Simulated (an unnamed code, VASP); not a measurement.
# TaTiSe4 (1T-TaSe2 under 1T-TiSe2, AA') in two plane-wave programs, part 2 of 2

Aim: how closely do two programs agree when they are given the same cell, functional and k mesh? Of the first pair: The structure shown is the start of the unnamed-code relaxation below; VASP solves that cell, so the two are compared at the walk's first step.

VASP 6.6.1 and the unnamed code.

So far: The starting structure; the unnamed code: relaxation, PBE with D3(BJ); VASP: single point, PBE with D3(BJ), start cell, pair 1.

## 3. VASP: single point, PBE with D3(BJ), start cell, pair 1 (continued)

Level of this step: PBE with D3(BJ), no spin polarisation; plane waves and PAW (Se, Ta_pv, Ti_sv) (VASP).

Numbers of over 12 decimals in the logs are rounded to 6 here.

From OUTCAR (step 3):

```text
ion  position               nearest neighbor table
   1  0.667  0.333  0.203-   5 2.76   5 2.76   5 2.76
   2  0.333  0.667  0.288-   5 2.76   5 2.76   5 2.76
   3  0.667  0.333  0.358-   6 2.64   6 2.64   6 2.64
   4  0.000  0.000  0.435-   6 2.64   6 2.64   6 2.64
   5  0.000  0.000  0.245-   2 2.76   2 2.76   2 2.76   1 2.76   1 2.76   1 2.76
   6  0.333  0.667  0.396-   3 2.64   4 2.64   4 2.64   4 2.64   3 2.64   3 2.64

  LATTYP: Found a hexagonal cell.
 ALAT       =     3.5050000000
 C/A-ratio  =    12.6519971469

 Subroutine GETGRP returns: Found  6 space group operations
 (whereof  6 operations were pure point group operations)

The static configuration has the point symmetry C_3v.

 Found     12 irreducible k-points:

   k-points           NKPTS =     12   k-points in BZ     NKDIM =     12   number of bands    NBANDS=     29

   dimension x,y,z NGX =    24 NGY =   24 NGZ =  294
   dimension x,y,z NGXF=    48 NGYF=   48 NGZF=  588

   ENCUT  =  400.0 eV  29.40 Ry    5.42 a.u.   5.72  5.72 72.32*2*pi/ulx,y,z

   NELECT =      47.0000    total number of electrons

 k-points in reciprocal lattice and weights: Automatic mesh
   0.00000000  0.00000000  0.00000000       0.012
   0.11111111  0.00000000  0.00000000       0.074
   0.22222222 -0.00000000  0.00000000       0.074
   0.33333333  0.00000000  0.00000000       0.074
   0.44444444 -0.00000000  0.00000000       0.074
   0.11111111  0.11111111  0.00000000       0.074
   0.22222222  0.11111111  0.00000000       0.148
   0.33333333  0.11111111  0.00000000       0.148
   0.44444444  0.11111111  0.00000000       0.074
   0.22222222  0.22222222  0.00000000       0.074
   0.33333333  0.22222222  0.00000000       0.148
   0.33333333  0.33333333  0.00000000       0.025

 dipolmoment           0.000000      0.000000      0.026414 electrons x Angstroem

 average (electrostatic) potential at core
       1 -60.6825       2 -60.7174       3 -60.3631       4 -60.3024       5 -46.3285
       6 -84.1234

 E-fermi :  -2.3724

 k-point     1 :       0.0000    0.0000    0.0000
  band No.  band energies     occupation
    ...
     16      -4.2618      2.00000
     17      -3.9247      2.00000
     18      -3.9247      2.00000
     19      -3.8303      2.00000
     20      -2.4882      1.82052
     21      -1.9984      0.00113
     22      -1.9984      0.00113
     23      -1.7791      0.00001
     24      -1.7791      0.00001
     25      -1.7469      0.00001
    ...

 k-point     2 :       0.1111    0.0000    0.0000
  band No.  band energies     occupation
    ...
     20      -3.3364      2.00000
     21      -2.9212      1.99997
     22      -2.6188      1.98563
     23      -2.3491      0.77152
     24      -2.3412      0.69796
     25      -1.8156      0.00003
     26      -1.4979      0.00000
     27      -1.2408      0.00000
     28      -1.1807      0.00000
     29      -1.1723      0.00000

 k-point     3 :       0.2222   -0.0000    0.0000
  band No.  band energies     occupation
    ...
     20      -3.9295      2.00000
     21      -3.6086      2.00000
     22      -3.1078      2.00000
     23      -2.8274      1.99978
     24      -2.6488      1.99209
     25      -2.0521      0.00330
     26      -1.3588      0.00000
     27      -0.9504      0.00000
     28      -0.9425      0.00000
     29      -0.8027      0.00000

 Edisp (eV)   -2.05915

  Total      -6.96733    -6.96733   -14.64860     0.00000     0.00000     0.00000
  in kB     -23.66046   -23.66046   -49.74539     0.00000     0.00000     0.00000
  external pressure =      -32.36 kB  Pullay stress =        0.00 kB

  energy-cutoff  :      400.00
  volume of cell :      471.80
      direct lattice vectors                 reciprocal lattice vectors
     3.505000000  0.000000000  0.000000000     0.285306705  0.164721905  0.000000000
    -1.752500000  3.035419000  0.000000000     0.000000000  0.329443810  0.000000000
     0.000000000  0.000000000 44.345250000     0.000000000  0.000000000  0.022550330

 POSITION                                       TOTAL-FORCE (eV/Angst)
 -----------------------------------------------------------------------------------
      1.75250      1.01181      9.00000         0.000000     -0.000000      2.480965
     -0.00000      2.02361     12.76769        -0.000000     -0.000000     -2.453364
      1.75250      1.01181     15.86769        -0.000000     -0.000000      1.280062
      0.00000      0.00000     19.27262        -0.000000     -0.000000     -1.384299
      0.00000      0.00000     10.88384        -0.000000     -0.000000      0.079620
     -0.00000      2.02361     17.57016         0.000000      0.000000     -0.002984
 -----------------------------------------------------------------------------------
    total drift:                                0.000000     -0.000506      0.000107

  FREE ENERGIE OF THE ION-ELECTRON SYSTEM (eV)
  ---------------------------------------------------
  free  energy   TOTEN  =       -40.6620876982 eV

  energy  without entropy=      -40.6299093701  energy(sigma->0) =      -40.64599853

 vacuum level on the upper side and lower side of the slab         2.931         2.482

 total charge
# of ion       s       p       d       tot
------------------------------------------
    1        1.479   2.261   0.036   3.775
    2        1.483   2.247   0.039   3.769
    3        1.477   2.302   0.030   3.809
    4        1.478   2.298   0.029   3.804
    5        0.266   6.121   2.131   8.517
    6        2.164   6.128   1.777  10.068
--------------------------------------------------
tot          8.346  21.356   4.041  33.743

[... 3 further parts left out ...]
```

This run has no spin polarisation, so a moment on Ti, if there is one, isn't seen. Its electron count is odd, so without a moment it is a metal by construction.

## 4. Differences

Known differences besides the potentials themselves: the unnamed code cuts the interaction across the vacuum, VASP repeats the sheet with a dipole correction (LDIPOL); the data sets hold 89 valence electrons in the unnamed code (on its default PAW (the set named soft_2) files) and 47 in VASP; the cutoff is 420 eV in the unnamed code and 400 eV in VASP. Total energies have different zeros and are not compared.

Forces (eV/Å; atoms numbered as in POSCAR):

```
atom       unnamed x, y, z          VASP x, y, z
 Se1   0.000, 0.000, 2.493   0.000, 0.000, 2.481
 Se2  0.000, 0.000, -2.466  0.000, 0.000, -2.453
 Se3   0.000, 0.000, 1.298   0.000, 0.000, 1.280
 Se4  0.000, 0.000, -1.402  0.000, 0.000, -1.384
 Ta5   0.000, 0.000, 0.079   0.000, 0.000, 0.080
 Ti6  0.000, 0.000, -0.003  0.000, 0.000, -0.003
```

The forces differ by 7.2 meV/Å r.m.s., which is 0.8 % of the r.m.s. force of 0.935 eV/Å (both taken over all components). Where the cell holds vacuum, a pressure given here is an average over it and none of the material.

## 5. The unnamed code: relaxation, PBE with D3(BJ)

This run makes the geometry at which the two programs are then compared.

The structure compared here is the end of the unnamed-code relaxation.

This is the run of step 2 again, met here at its other cell.

## 6. VASP: single point, PBE with D3(BJ), relaxed cell, pair 2

The same cell, functional, mesh and smearing now go to VASP, with its own data sets.

INCAR reads:

```
SYSTEM = TaTiSe4
PREC = Accurate
ENCUT = 400
EDIFF = 1E-06
NELM = 120
ISMEAR = -1
SIGMA = 0.05
LREAL = .FALSE.
ALGO = Normal
GGA = PE
IVDW = 12
NBANDS = 29
LASPH = .TRUE.
LORBIT = 11
LWAVE = .FALSE.
LCHARG = .FALSE.
ISIF = 2
LDIPOL = .TRUE.
IDIPOL = 3
DIPOL = 0.5 0.5 0.321
LVHAR = .TRUE.
GGA_COMPAT = .FALSE.
NELMDL = -8
KPAR = 2
```

POSCAR reads:

```
TaTiSe4
1.0
    3.4642767145      0.0000000000      0.0000000000
   -1.7321383572      3.0001516405      0.0000000000
    0.0000000000      0.0000000000     44.3452495363
Se Ta Ti
4 1 1
Direct
    0.6666666667      0.3333333333      0.2142573752
    0.3333333333      0.6666666667      0.2892016330
    0.6666666667      0.3333333333      0.3544747865
    0.0000000000      0.0000000000      0.4251573377
    0.0000000000      0.0000000000      0.2519143475
    0.3333333333      0.6666666667      0.3899357387
```

KPOINTS reads:

```
Automatic mesh
0
Gamma
9 9 1
0 0 0
```

The projector-augmented-wave data sets are Se, Ta_pv and Ti_sv (PBE family, release 64).

Run with:

```console
> mpirun -np 2 vasp_std
```

The log of the run:

```text
[... set-up lines as in an earlier step ...]
 entering main loop
       N       E                     dE             d eps       ncg     rms          rms(c)
DAV:   1     0.345467250644E+03    0.34547E+03   -0.18231E+04   880   0.102E+03
DAV:   2     0.236483714848E+01   -0.34310E+03   -0.33689E+03   970   0.269E+02
DAV:   3    -0.403249451711E+02   -0.42690E+02   -0.42171E+02  1001   0.901E+01
DAV:   4    -0.432486221229E+02   -0.29237E+01   -0.29089E+01  1003   0.221E+01
[...]
DAV:  36    -0.393092746473E+02   -0.64926E-05   -0.21428E-07   474   0.191E-03    0.995E-04
DAV:  37    -0.393092763138E+02   -0.16665E-05   -0.59504E-08   408   0.119E-03    0.856E-04
DAV:  38    -0.393092766262E+02   -0.31240E-06   -0.37187E-08   398   0.889E-04
   1 F= -.41566748E+02 E0= -.41553573E+02  d E =-.263493E-01
```

Hardware: 2 MPI ranks of Intel Xeon Platinum 8375C at 2.90GHz (Ice Lake), shared host.

From OUTCAR (step 6):

```text
 Edisp (eV)   -2.25747

  Total       0.01557     0.01557     0.06779     0.00000     0.00000    -0.00000
  in kB       0.05412     0.05412     0.23565     0.00000     0.00000    -0.00000
  external pressure =        0.11 kB  Pullay stress =        0.00 kB

 POSITION                                       TOTAL-FORCE (eV/Angst)
 -----------------------------------------------------------------------------------
      1.73214      1.00005      9.50130        -0.000000      0.000000     -0.033051
     -0.00000      2.00010     12.82472         0.000000      0.000000      0.032684
      1.73214      1.00005     15.71927        -0.000000     -0.000000     -0.026740
      0.00000      0.00000     18.85371        -0.000000     -0.000000      0.025433
      0.00000      0.00000     11.17120         0.000000     -0.000000      0.000273
     -0.00000      2.00010     17.29180         0.000000     -0.000000      0.001401
 -----------------------------------------------------------------------------------
    total drift:                                0.000000     -0.000000      0.001498

  FREE ENERGIE OF THE ION-ELECTRON SYSTEM (eV)
  ---------------------------------------------------
  free  energy   TOTEN  =       -41.5667476574 eV

  energy  without entropy=      -41.5403983284  energy(sigma->0) =      -41.55357299

[... 1 part as in an earlier step ...]

[... 2 further parts left out ...]
[key lines of the parts left out:]
E-fermi :  -2.2440
```

## 7. Differences

What differs besides the data sets and the points named for the pairs above, as far as they apply: the data sets hold 89 valence electrons in the unnamed code (on its default PAW (the set named soft_2) files) and 47 in VASP. Total energies have different zeros and are not compared.

The largest component of a force difference here is 33 meV/Å. Where the cell holds vacuum, a pressure given here is an average over it and none of the material.

## 8. What came out

```yaml
r_m_s_force_difference_single_point_pbe_with_d3_bj_start_cell_pair_1: 0.77 % of the r.m.s. force
r_m_s_force_difference_single_point_pbe_with_d3_bj_relaxed_cell_pair_2: 14 meV/Å
```

**Reading.** The r.m.s. force difference is 14 meV/Å (single point, PBE with D3(BJ), relaxed cell, pair 2), beyond the 12 meV/Å picked in this series as the mark of a large difference. The data sets hold unlike numbers of valence electrons (89 in the unnamed code and 47 in VASP), so part of the differences may come from the potentials. What causes the difference of the single point, PBE with D3(BJ), relaxed cell, pair 2 pair stays open here. How closely two codes agree says nothing of how well the functional describes the real material.

[Lines on the potential files, build, host, timing and source positions are cut from VASP's logs without a mark.]

[Logs are printed without paths, hosts, clocks, repeated set-up lines and the standing remarks that a program may print on its own settings, such as how far it seeks lower states.]

[Hosts, paths, dates, database ids (printed as entryN), source tags and the programs' standing remarks are cut or masked in the printed files.]

[VASP runs that did not converge can be left out without a line of their own.]
